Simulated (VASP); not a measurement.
Calculation: PBEsol GGA, VASP's PBE PAW potentials (set 64) (plane waves; VASP).

VASP ran on this input.

INCAR:
```
PREC=Accurate
LWAVE=.FALSE.
ISMEAR=0   # Gaussian
GGA=PS
PSTRESS=300
ALGO=Normal
NSW=40   # most ionic steps
LREAL=.FALSE.   # projection in real space or not
LASPH=.TRUE.
ISIF=3   # ions, shape and volume
NELM=100
SYSTEM=NaI
EDIFF=1E-6
LCHARG=.FALSE.
SIGMA=0.05   # width (eV)
EDIFFG=-0.02   # ionic stop
IBRION=2
ENCUT=500   # plane-wave cut-off (eV)
LMAXMIX=4
```

### KPOINTS
```
Automatic mesh
0
Gamma
8 8 8
0 0 0
```

File POSCAR:
```
NaI
1
    0.0000000000     2.7824924098     2.7824924098
    2.7824924098     0.0000000000     2.7824924098
    2.7824924098     2.7824924098     0.0000000000
Na I
1 1
Direct
  0.0000000000   0.0000000000   0.0000000000
  0.5000000000   0.5000000000   0.5000000000
```

POTCAR, in this order: Na_pv I (PBE.64 set). Program: vasp_std.

The resulting files:

File OUTCAR:
```
 ion  position               nearest neighbor table
   1  0.000  0.000  0.000-   2 2.78   2 2.78   2 2.78   2 2.78   2 2.78   2 2.78
   2  0.500  0.500  0.500-   1 2.78   1 2.78   1 2.78   1 2.78   1 2.78   1 2.78
  LATTYP: Found a face centered cubic cell.
 ALAT       =     5.5649848196
 Subroutine PRICEL returns:
 Original cell was already a primitive cell.
 Subroutine GETGRP returns: Found 48 space group operations
The static configuration has the point symmetry O_h .
The dynamic configuration has the point symmetry O_h .
 Subroutine INISYM returns: Found 48 space group operations
 Subroutine IBZKPT returns following result:
 Found     29 irreducible k-points:

 Following reciprocal coordinates:
            Coordinates               Weight
  0.000000  0.000000  0.000000      1.000000
  0.125000  0.000000  0.000000      8.000000
  0.250000  0.000000  0.000000      8.000000
  0.375000  0.000000  0.000000      8.000000
  0.500000  0.000000  0.000000      4.000000
  0.125000  0.125000  0.000000      6.000000
  0.250000  0.125000  0.000000     24.000000
  0.375000  0.125000  0.000000     24.000000
  0.500000  0.125000  0.000000     24.000000
...
```

OSZICAR:
```
       N       E                     dE             d eps       ncg     rms          rms(c)
DAV:   1     0.812168898341E+02    0.81217E+02   -0.70559E+03   646   0.125E+03
DAV:   2     0.727069091256E+00   -0.80490E+02   -0.75206E+02   669   0.254E+02
DAV:   3    -0.466033372560E+01   -0.53874E+01   -0.53511E+01   787   0.674E+01
DAV:   4    -0.479477382649E+01   -0.13444E+00   -0.13436E+00   749   0.104E+01
DAV:   5    -0.479904436694E+01   -0.42705E-02   -0.42703E-02   786   0.201E+00    0.258E+00
DAV:   6    -0.474632769740E+01    0.52717E-01   -0.55255E-02   857   0.256E+00    0.175E+00
DAV:   7    -0.473245886355E+01    0.13869E-01   -0.52502E-02   874   0.218E+00    0.610E-01
DAV:   8    -0.473233692309E+01    0.12194E-03   -0.25252E-03   707   0.659E-01    0.480E-02
DAV:   9    -0.473232195205E+01    0.14971E-04   -0.90140E-05   776   0.174E-01    0.205E-02
DAV:  10    -0.473232272550E+01   -0.77346E-06   -0.99120E-06   816   0.559E-02
   1 F= 0.33352452E+01 E0= 0.33352452E+01  d E =0.333525E+01
       N       E                     dE             d eps       ncg     rms          rms(c)
DAV:   1    -0.578202514702E+01   -0.10497E+01   -0.58132E+01   752   0.121E+02    0.122E+01
DAV:   2    -0.386975392951E+01    0.19123E+01   -0.21114E+00   719   0.311E+01    0.542E+00
DAV:   3    -0.318882388015E+01    0.68093E+00   -0.12427E+00   722   0.169E+01    0.285E+00
DAV:   4    -0.317274478131E+01    0.16079E-01   -0.40493E-02   813   0.324E+00    0.179E+00
DAV:   5    -0.316464253654E+01    0.81022E-02   -0.39716E-03   737   0.785E-01    0.196E-01
DAV:   6    -0.316445197823E+01    0.19056E-03   -0.37117E-04   740   0.434E-01    0.107E-01
DAV:   7    -0.316444308083E+01    0.88974E-05   -0.42119E-05   901   0.700E-02    0.190E-02
DAV:   8    -0.316443560748E+01    0.74733E-05   -0.68311E-06   710   0.638E-02    0.120E-02
DAV:   9    -0.316443510629E+01    0.50119E-06   -0.13804E-06   364   0.226E-02
   2 F= 0.34157605E+01 E0= 0.34157605E+01  d E =0.805153E-01
       N       E                     dE             d eps       ncg     rms          rms(c)
DAV:   1    -0.494189801377E+01   -0.17775E+01   -0.20969E+01   749   0.950E+01    0.556E+00
DAV:   2    -0.437785319727E+01    0.56404E+00   -0.69503E-01   722   0.139E+01    0.281E+00
DAV:   3    -0.417518729074E+01    0.20267E+00   -0.39669E-01   719   0.924E+00    0.128E+00
DAV:   4    -0.417407113482E+01    0.11162E-02   -0.85200E-03   713   0.119E+00    0.127E+00
DAV:   5    -0.417056049823E+01    0.35106E-02   -0.99228E-04   731   0.536E-01    0.509E-01
DAV:   6    -0.416832127176E+01    0.22392E-02   -0.16143E-03   719   0.737E-01    0.424E-01
DAV:   7    -0.416826942669E+01    0.51845E-04   -0.53474E-05   674   0.750E-02    0.359E-02
DAV:   8    -0.416827517992E+01   -0.57532E-05   -0.38168E-05   849   0.136E-01    0.303E-01
DAV:   9    -0.416826458616E+01    0.10594E-04   -0.19771E-05   722   0.449E-02    0.152E-02
DAV:  10    -0.416826681572E+01   -0.22296E-05   -0.11403E-06   520   0.155E-02    0.577E-02
DAV:  11    -0.416826434225E+01    0.24735E-05   -0.44677E-07   343   0.770E-03    0.107E-02
DAV:  12    -0.416826399029E+01    0.35196E-06   -0.13185E-07   337   0.315E-03
   3 F= 0.32068351E+01 E0= 0.32068351E+01  d E =-.128410E+00
       N       E                     dE             d eps       ncg     rms          rms(c)
DAV:   1    -0.415408756373E+01    0.14177E-01   -0.59673E-03   749   0.142E+00    0.101E-01
DAV:   2    -0.415391158956E+01    0.17597E-03   -0.19750E-04   716   0.251E-01    0.498E-02
DAV:   3    -0.415384996845E+01    0.61621E-04   -0.12412E-04   725   0.161E-01    0.204E-02
DAV:   4    -0.415384967174E+01    0.29671E-06   -0.24356E-06   683   0.195E-02
   4 F= 0.32067587E+01 E0= 0.32067587E+01  d E =-.128487E+00
```

### OUTCAR
```
------------------------ aborting loop because EDIFF is reached ----------------------------------------
  FORCE on cell =-STRESS in cart. coord.  units (eV):
  Direction    XX          YY          ZZ          XY          YZ          ZX
  --------------------------------------------------------------------------------------
  Total        7.4005310      7.4005310      7.4005310      0.0000000      0.0000000      0.0000000
  in kB      301.6271447    301.6271447    301.6271447      0.0000000      0.0000000      0.0000000
  external PRESSURE =       1.6271447 kB  Pullay stress =     300.0000000 kB
  volume of cell :       39.31
      direct lattice vectors                 reciprocal lattice vectors
    -0.000000000  2.698719090  2.698719090    -0.185273081  0.185273081  0.185273081
     2.698719090  0.000000000  2.698719090     0.185273081 -0.185273081  0.185273081
     2.698719090  2.698719090  0.000000000     0.185273081  0.185273081 -0.185273081
  FREE ENERGIE OF THE ION-ELECTRON SYSTEM (eV)
  ---------------------------------------------------
  free  energy   TOTEN  =        -4.1538496717 eV

  energy  without entropy=       -4.1538496717  energy(sigma->0) =       -4.15384967
  enthalpy is  TOTEN    =         3.2067587056 eV   P V=        7.3606083773

 reached required accuracy - stopping structural energy minimisation
```
(Selected blocks of OUTCAR.)

File CONTCAR:
```
NaI
   1.00000000000000
    -0.0000000000000000    2.6987190904146812    2.6987190904146812
     2.6987190904146812    0.0000000000000000    2.6987190904146812
     2.6987190904146812    2.6987190904146812    0.0000000000000000
  Na              I
     1     1
Direct
     1.0000000000000000    1.0000000000000000    0.0000000000000000
     0.5000000000000000    0.5000000000000000    0.5000000000000000
```

Energy and stress use the plane-wave basis of the starting cell.

The compound is NaI in the rock salt structure. This run relaxes it under an external pressure of 30 GPa. Symmetry was kept, so distortions that lower it aren't found.
